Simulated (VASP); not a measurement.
# K3Al (Fm-3m) in VASP: further runs

The runs below take K3Al through single point, relaxation of cell and atoms, with PBE.

Everything below comes from runs of VASP 6.6.1. Logs are shortened: lines on timing, memory, paths and dates and some standing lists are left out, and cuts for length are marked.

## 1. The cell of the first run

It takes space group Fm-3m (No. 225, cubic). Conventional cell: a = 9.062 Å, b = 9.062 Å, c = 9.062 Å, α = 90.00°, β = 90.00°, γ = 90.00°. Within 5.2 Å of K (site symmetry m-3m) lie 8 K at 3.92 Å and 6 Al at 4.53 Å. K (site symmetry -43m) has 10 K at 3.92 to 4.53 Å and 4 Al at 3.92 Å within 5.2 Å. Al (site symmetry m-3m) has 14 K at 3.92 to 4.53 Å within 5.2 Å.

## 2. Single point, PBE

File INCAR:

```
ALGO = Normal
EDIFF = 1E-6
ENCUT = 520
GGA = PE
ISIF = 2
ISMEAR = -1
LASPH = True
LCHARG = False
LREAL = False
LWAVE = False
NBANDS = 23
NELM = 100
PREC = Accurate
SIGMA = 0.05
```

File KPOINTS:

```
k-points
0
Gamma
  5 5 5
```

File POSCAR:

```
K3Al
1.0
    0.0000000000      4.5308311849      4.5308311849
    4.5308311849      0.0000000000      4.5308311849
    4.5308311849      4.5308311849      0.0000000000
K Al
3 1
Direct
    0.5000000000      0.5000000000      0.5000000000
    0.7500000000      0.7500000000      0.7500000000
    0.2500000000      0.2500000000      0.2500000000
    0.0000000000      0.0000000000      0.0000000000
```

Potentials or basis: VASP PAW PBE potentials, release 64 (K_sv, Al).

Command:

```console
$ cat potpaw_PBE.64/K_sv/POTCAR potpaw_PBE.64/Al/POTCAR > POTCAR
$ mpirun -np 1 vasp_std > vasp.out
```

OUTCAR:

```text
EDIFF = 1E-6
   ENCUT = 520
   GGA = PE
   ISIF = 2
   ISMEAR = -1
   LASPH = True
   LREAL = False
   NELM = 100
   PREC = Accurate

 ion  position               nearest neighbor table
   1  0.500  0.500  0.500-
   2  0.750  0.750  0.750-
   3  0.250  0.250  0.250-
   4  0.000  0.000  0.000-

  LATTYP: Found a face centered cubic cell.
 ALAT       =     9.0616623698

  Lattice vectors:

 A1 = (   0.0000000000,   4.5308311849,   4.5308311849)
 A2 = (   4.5308311849,   0.0000000000,   4.5308311849)
 A3 = (   4.5308311849,   4.5308311849,   0.0000000000)

Analysis of symmetry for initial positions (statically):
=====================================================================
 Subroutine PRICEL returns:
 Original cell was already a primitive cell.

 Routine SETGRP: Setting up the symmetry group for a
 face centered cubic supercell.

 Subroutine GETGRP returns: Found 48 space group operations
 (whereof 48 operations were pure point group operations)
 out of a pool of 48 trial point group operations.

The static configuration has the point symmetry O_h .

Analysis of symmetry for dynamics (positions and initial velocities):
=====================================================================
 Subroutine PRICEL returns:
 Original cell was already a primitive cell.

 Routine SETGRP: Setting up the symmetry group for a
 face centered cubic supercell.

 Subroutine GETGRP returns: Found 48 space group operations
 (whereof 48 operations were pure point group operations)
 out of a pool of 48 trial point group operations.

The dynamic configuration has the point symmetry O_h .

 Subroutine INISYM returns: Found 48 space group operations
 (whereof 48 operations are pure point group operations),
 and found     1 'primitive' translations

----------------------------------------------------------------------------------------

                                     Primitive cell

  volume of cell :     186.0217

  direct lattice vectors                    reciprocal lattice vectors
     0.000000000  4.530831185  4.530831185    -0.110355027  0.110355027  0.110355027
     4.530831185  0.000000000  4.530831185     0.110355027 -0.110355027  0.110355027
     4.530831185  4.530831185  0.000000000     0.110355027  0.110355027 -0.110355027

  length of vectors
     6.407562911  6.407562911  6.407562911     0.191140514  0.191140514  0.191140514

  position of ions in fractional coordinates (direct lattice)
     0.500000000  0.500000000  0.500000000
     0.750000000  0.750000000  0.750000000
     0.250000000  0.250000000  0.250000000
     0.000000000  0.000000000  0.000000000

  ion indices of the primitive-cell ions
   primitive index   ion index
                 1           1
                 2           2
                 3           3
                 4           4

----------------------------------------------------------------------------------------

 KPOINTS: k-points

Automatic generation of k-mesh.
 Grid dimensions read from file:
 generate k-points for:    5    5    5

 Generating k-lattice:

  Cartesian coordinates                     Fractional coordinates (reciprocal lattice)
    -0.022071005  0.022071005  0.022071005     0.200000000  0.000000000  0.000000000
     0.022071005 -0.022071005  0.022071005     0.000000000  0.200000000  0.000000000
     0.022071005  0.022071005 -0.022071005     0.000000000  0.000000000  0.200000000

  Length of vectors
     0.038228103  0.038228103  0.038228103

  Shift w.r.t. Gamma in fractional coordinates (k-lattice)
     0.000000000  0.000000000  0.000000000

 Subroutine IBZKPT returns following result:
 ===========================================

 Found     10 irreducible k-points:

 Following reciprocal coordinates:
            Coordinates               Weight
  0.000000  0.000000  0.000000      1.000000
  0.200000  0.000000  0.000000      8.000000
  0.400000  0.000000  0.000000      8.000000
  0.200000  0.200000  0.000000      6.000000
  0.400000  0.200000  0.000000     24.000000
 -0.400000  0.200000  0.000000     24.000000
 -0.200000  0.200000  0.000000     12.000000
  0.400000  0.400000  0.000000      6.000000
 -0.400000  0.400000  0.000000     12.000000
 -0.400000  0.400000  0.200000     24.000000
   k-points           NKPTS =     10   k-points in BZ     NKDIM =     10   number of bands    NBANDS=     23
   number of dos      NEDOS =    301   number of ions     NIONS =      4
   total plane-waves  NPLWV = 110592
   dimension x,y,z NGX =    48 NGY =   48 NGZ =   48
   dimension x,y,z NGXF=    96 NGYF=   96 NGZF=   96
   ions per type =               3   1
   NGX,Y,Z   is equivalent  to a cutoff of  12.45, 12.45, 12.45 a.u.
   NGXF,Y,Z  is equivalent  to a cutoff of  24.91, 24.91, 24.91 a.u.
 SYSTEM =  unknown system
   PREC   = accura    normal or accurate (medium, high low for compatibility)
   ISTART =      0    job   : 0-new  1-cont  2-samecut
   ICHARG =      2    charge: 1-file 2-atom 10-const
   ISPIN  =      1    spin polarized calculation?
   LNONCOLLINEAR =      F non collinear calculations
   LSORBIT =      F    spin-orbit coupling
   LASPH  =      T    aspherical Exc in radial PAW
   ENCUT  =  520.0 eV  38.22 Ry    6.18 a.u.  11.91 11.91 11.91*2*pi/ulx,y,z
   NELM   =    100;   NELMIN=  2; NELMDL= -5     # of ELM steps
   EDIFF  = 0.1E-05   stopping-criterion for ELM
   LREAL  =      F    real-space projection
   EDIFFG = 0.1E-04   stopping-criterion for IOM
   NSW    =      0    number of steps for IOM
   IBRION =     -1    ionic relax: 0-MD 1-quasi-New 2-CG
   NFREE  =      0    steps in history (QN), initial steepest desc. (CG)
   ISIF   =      2    stress and relaxation
   ISYM   =      2    0-nonsym 1-usesym 2-fastsym
   POTIM  = 0.5000    time-step for ionic-motion
   TEBEG  =    0.0;   TEEND  =   0.0 temperature during run
   PSTRESS=    0.0 pullay stress
   NELECT =      30.0000    total number of electrons
   NUPDOWN=      -1.0000    fix difference up-down
   EMIN   =  10.00;   EMAX   =-10.00  energy-range for DOS
   EFERMI =   0.00;   METHOD = LEGACY
   ISMEAR =    -1;   SIGMA  =   0.05  broadening in eV -4-tet -1-fermi 0-gaus
   EFERMI_NEDOS =   21; number of points for ismear=-14 and -15
   IALGO  =     38    algorithm
   IMIX   =      4    mixing-type and parameters
     AMIX     =   0.40;   BMIX     =  1.00
     AMIX_MAG =   1.60;   BMIX_MAG =  1.00
  volume/ion in A,a.u.               =      46.51       313.83
  Fermi-wavevector in a.u.,A,eV,Ry     =   0.891102  1.683938 10.803878  0.794063
  Thomas-Fermi vector in A             =   2.012879
   LORBIT       =      0    0 simple, 1 ext, 2 COOP (PROOUT), +10 PAW based schemes
   GGA     = PE    functional components
   LHFCALC =     F    Hartree Fock is set to
   AEXX    =    0.0000 exact exchange contribution
   IVDW    =     0    specifies the selected vdW correction
   LEPSILON=     F    determine dielectric tensor
   LRPA    =     F    only Hartree local field effects (RPA)
 non-spin polarized calculation
  energy-cutoff  :      520.00
  volume of cell :      186.02
 maximum number of plane-waves:      5031
   NGX = 23   NGY = 23   NGZ = 23

 number of electron      30.0000005 magnetization

 Free energy of the ion-electron system (eV)
  ---------------------------------------------------
  ext. energy  EPLUGINS =         0.00000000
  ---------------------------------------------------
  free energy    TOTEN  =        -5.70662578 eV

  energy without entropy =       -5.67052847  energy(sigma->0) =       -5.68857712

 E-fermi :   0.8231     XC(G=0):  -6.8151

 val. band max:        0.7096206986   @ k =   0.4000   0.2000   0.0000
 cond. band min:       0.8897836552   @ k =  -0.4000   0.4000   0.0000
 fundamental gap:      0.1801629566
 Fermi energy:         0.8231455781

 k-point     1 :       0.0000    0.0000    0.0000
  band No.  band energies     occupation
      1     -31.2773      2.00000
      2     -30.7039      2.00000
      3     -30.6979      2.00000
      4     -14.7788      2.00000
      5     -14.7788      2.00000
      6     -14.7788      2.00000
[... 15 lines left out ...]
     22       3.3133      0.00000
     23       5.0952      0.00000

 k-point     2 :       0.2000    0.0000    0.0000
  band No.  band energies     occupation
      1     -31.2772      2.00000
      2     -30.7034      2.00000
      3     -30.6985      2.00000
      4     -14.7804      2.00000
      5     -14.7804      2.00000
      6     -14.7795      2.00000
[... 15 lines left out ...]
     22       3.4745      0.00000
     23       4.4227      0.00000

 k-point     3 :       0.4000    0.0000    0.0000
  band No.  band energies     occupation
      1     -31.2769      2.00000
      2     -30.7021      2.00000
      3     -30.7002      2.00000
      4     -14.7830      2.00000
      5     -14.7830      2.00000
      6     -14.7803      2.00000
[... 15 lines left out ...]
     22       3.9257      0.00000
     23       4.4763      0.00000

 k-point     4 :       0.2000    0.2000    0.0000
  band No.  band energies     occupation
      1     -31.2771      2.00000
      2     -30.7034      2.00000
      3     -30.6986      2.00000
      4     -14.7825      2.00000
      5     -14.7825      2.00000
      6     -14.7767      2.00000
[... 15 lines left out ...]
     22       3.7154      0.00000
     23       4.9988      0.00000

 k-point     5 :       0.4000    0.2000    0.0000
  band No.  band energies     occupation
      1     -31.2769      2.00000
      2     -30.7025      2.00000
      3     -30.6998      2.00000
      4     -14.7853      2.00000
      5     -14.7846      2.00000
      6     -14.7772      2.00000
[... 15 lines left out ...]
     22       4.2817      0.00000
     23       4.4779      0.00000

 k-point     6 :      -0.4000    0.2000    0.0000
  band No.  band energies     occupation
      1     -31.2768      2.00000
      2     -30.7014      2.00000
      3     -30.7010      2.00000
      4     -14.7849      2.00000
      5     -14.7834      2.00000
      6     -14.7806      2.00000
[... 15 lines left out ...]
     22       4.1352      0.00000
     23       4.3550      0.00000

 k-point     7 :      -0.2000    0.2000    0.0000
  band No.  band energies     occupation
      1     -31.2770      2.00000
      2     -30.7027      2.00000
      3     -30.6994      2.00000
      4     -14.7827      2.00000
      5     -14.7819      2.00000
      6     -14.7804      2.00000
[... 15 lines left out ...]
     22       4.1774      0.00000
     23       4.4249      0.00000

 k-point     8 :       0.4000    0.4000    0.0000
  band No.  band energies     occupation
      1     -31.2768      2.00000
      2     -30.7025      2.00000
      3     -30.6999      2.00000
      4     -14.7886      2.00000
      5     -14.7886      2.00000
      6     -14.7731      2.00000
[... 15 lines left out ...]
     22       4.4569      0.00000
     23       4.8000      0.00000

 k-point     9 :      -0.4000    0.4000    0.0000
  band No.  band energies     occupation
      1     -31.2767      2.00000
      2     -30.7019      2.00000
      3     -30.7005      2.00000
      4     -14.7883      2.00000
      5     -14.7877      2.00000
      6     -14.7753      2.00000
[... 15 lines left out ...]
     22       4.6883      0.00000
     23       4.7433      0.00000

 k-point    10 :      -0.4000    0.4000    0.2000
  band No.  band energies     occupation
      1     -31.2768      2.00000
      2     -30.7017      2.00000
      3     -30.7007      2.00000
      4     -14.7885      2.00000
      5     -14.7833      2.00000
      6     -14.7786      2.00000
[... 15 lines left out ...]
     22       4.4121      0.00000
     23       4.8008      0.00000

------------------------ aborting loop because EDIFF is reached ----------------------------------------

  FORCE on cell =-STRESS in cart. coord.  units (eV):
  Direction    XX          YY          ZZ          XY          YZ          ZX
  --------------------------------------------------------------------------------------
  -------------------------------------------------------------------------------------
  Total        0.0327243      0.0327243      0.0327243      0.0000000      0.0000000      0.0000000
  in kB        0.2818495      0.2818495      0.2818495      0.0000000      0.0000000      0.0000000
  external PRESSURE =       0.2818495 kB  Pullay stress =       0.0000000 kB

 VOLUME and BASIS-vectors are now :
 -----------------------------------------------------------------------------
  energy-cutoff  :      520.00
  volume of cell :      186.02
      direct lattice vectors                 reciprocal lattice vectors
     0.000000000  4.530831185  4.530831185    -0.110355027  0.110355027  0.110355027
     4.530831185  0.000000000  4.530831185     0.110355027 -0.110355027  0.110355027
     4.530831185  4.530831185  0.000000000     0.110355027  0.110355027 -0.110355027

 POSITION                                       TOTAL-FORCE (eV/Angst)
 -----------------------------------------------------------------------------------
      4.53083      4.53083      4.53083        -0.000000     -0.000000     -0.000000
      6.79625      6.79625      6.79625        -0.000000     -0.000000     -0.000000
      2.26542      2.26542      2.26542         0.000000      0.000000      0.000000
      0.00000      0.00000      0.00000        -0.000000     -0.000000     -0.000000
 -----------------------------------------------------------------------------------
    total drift:                               -0.000000     -0.000000     -0.000000

  FREE ENERGIE OF THE ION-ELECTRON SYSTEM (eV)
  ---------------------------------------------------
  free  energy   TOTEN  =        -5.7066257789 eV

  energy  without entropy=       -5.6705284668  energy(sigma->0) =       -5.68857712
```

Wall time 31 s (1 thread of Intel Xeon 6975P-C (Granite Rapids), shared host); peak memory 0.31 GiB.

Results:

* Free energy: -5.7066 eV
* Pressure: 0.0 GPa
* Band gap on the k mesh: zero (band 15 reaches 1.12 eV, above the bottom of band 16 at 0.66 eV)

Levels at points of the mesh, in eV from the Fermi level:
```csv
k point,band 11,band 12,band 13,band 14,band 15,band 16,band 17,band 18
"(0.00, 0.00, 0.00)",-15.00,-15.00,-4.60,0.30,0.30,0.30,0.38,2.08
```

## 3. Relaxation of cell and atoms, PBE

This run uses another cell than the first one, of 49.66 Å³/atom, 1.068 times its volume.

File INCAR:

```
PREC = Accurate
ENCUT = 600
EDIFF = 1E-6
ISMEAR = -1
SIGMA = 0.05
LREAL = F
LASPH = T
NELM = 80
ALGO = Normal
ISIF = 3
LWAVE = F
LCHARG = F
GGA = PE
IBRION = 2
NSW = 90
EDIFFG = -0.015
```

File KPOINTS:

```
regular mesh
0
Gamma
  5 5 5
```

File POSCAR:

```
K3Al
1.0
    0.0000000000      4.6310000000      4.6310000000
    4.6310000000      0.0000000000      4.6310000000
    4.6310000000      4.6310000000      0.0000000000
K Al
3 1
Direct
    0.5000000000      0.5000000000      0.5000000000
    0.7500000000      0.7500000000      0.7500000000
    0.2500000000      0.2500000000      0.2500000000
    0.0000000000      0.0000000000      0.0000000000
```

Potentials or basis: VASP PAW PBE potentials, release 64 (K_sv, Al).

Command:

```console
$ cat potpaw_PBE.64/K_sv/POTCAR potpaw_PBE.64/Al/POTCAR > POTCAR
$ mpirun -np 1 vasp_std > vasp.out
```

It took 2.1 min on 1 thread of Intel Xeon 6975P-C (Granite Rapids), shared host; peak memory 0.42 GiB.

The run converged. Its results:

```
Free energy                            : -5.7077 eV
Relaxed volume                         : 46.77 Å³/atom
Relaxed cell                           : a = 6.419 Å, b = 6.419 Å, c = 6.419 Å, α = 60.00°, β = 60.00°, γ = 60.00°
Space group after relaxing (to 0.05 Å) : Fm-3m (No. 225)
Energy gained by relaxing              : 3.6 meV/atom
Ionic steps                            : 4
Pressure after relaxing                : 0.0 GPa
Band gap on the k mesh                 : zero (band 15 reaches 1.10 eV, above the bottom of band 16 at 0.64 eV)
```

The path:
```csv
step,energy change (eV),largest force (eV/Å),pressure (GPa),volume (Å³)
1,0.0000,0.0000,-0.38,198.63
2,-0.0069,0.0000,-0.28,195.30
3,-0.0140,0.0000,-0.05,188.53
4,-0.0143,0.0000,0.00,187.06
```

Final structure:
```
K Al
1.0
     0.00000    4.53926    4.53926
     4.53926    0.00000    4.53926
     4.53926    4.53926    0.00000
K Al
3 1
Direct
  0.50000 0.50000 0.50000
  0.75000 0.75000 0.75000
  0.25000 0.25000 0.25000
  0.00000 0.00000 0.00000
```

Levels at points of the mesh, in eV from the Fermi level:
| k point | band 10 | band 11 | band 12 | band 13 | band 14 | band 15 | band 16 | band 17 | band 18 | band 19 |
| --- | --- | --- | --- | --- | --- | --- | --- | --- | --- | --- |
| (0.00, 0.00, 0.00) | -15.00 | -15.00 | -15.00 | -4.59 | 0.30 | 0.30 | 0.30 | 0.36 | 2.08 | 2.08 |
